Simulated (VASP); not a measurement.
A convergence study with VASP on CuI (space group P6_3mc): one setting is varied, all else stays as given below, so the limit is that of these other settings.

```
CuI
1.0
    4.24370     0.00000     0.00000
   -2.12185     3.67515     0.00000
    0.00000     0.00000     6.98836
Cu I
2 2
Direct
  0.66667   0.33333   0.87268
  0.33333   0.66667   0.37268
  0.66667   0.33333   0.50232
  0.33333   0.66667   0.00232
```

Calculation: PBE GGA, VASP's PBE PAW potentials (set 64) (plane waves; VASP). The tightest run used: 550 eV cut-off, 11×11×6 Monkhorst-Pack mesh, Gaussian smearing of 0.050 eV, potentials Cu I.

Q: The settings run are 1×1×1 mesh; 2×2×1 mesh; 3×3×2 mesh; 4×4×2 mesh; 5×5×3 mesh; 6×6×3 mesh; 7×7×4 mesh; 8×8×5 mesh; 9×9×5 mesh; 10×10×6 mesh; 11×11×6 mesh. From which on does the energy per atom stay within 0.005 eV/atom of the tightest run?

A: From 4×4×2 mesh on: it is off by 0.0020 there and by no more than 0.005 in any finer run, while 3×3×2 mesh is off by 0.0415.
```
setting       E (eV/atom)  pressure (GPa)  irreducible k-points  difference judged (eV/atom)
------------  -----------  --------------  --------------------  ---------------------------
1×1×1 mesh         0.1474           27.35                     1                       2.9224
2×2×1 mesh        -2.8639            0.67                     2                       0.0889
3×3×2 mesh        -2.7336            1.95                     3                       0.0415
4×4×2 mesh        -2.7771            1.29                     6                       0.0020
5×5×3 mesh        -2.7725            1.37                    10                       0.0026
6×6×3 mesh        -2.7750            1.31                    24                       0.0001
7×7×4 mesh        -2.7749            1.32                    16                       0.0001
8×8×5 mesh        -2.7751            1.32                    60                       0.0000
9×9×5 mesh        -2.7750            1.32                    36                       0.0000
10×10×6 mesh      -2.7750            1.31                    90                       0.0000
11×11×6 mesh      -2.7750            1.31                    48                       0.0000
```

Left out are rungs that failed or repeat a setting and relaxations that didn't move; long series are thinned to 24 rows.

The structure comes from a computed database's CuI entry (P6_3mc); how it stands against other phases isn't given here. The cell was not relaxed at this level.
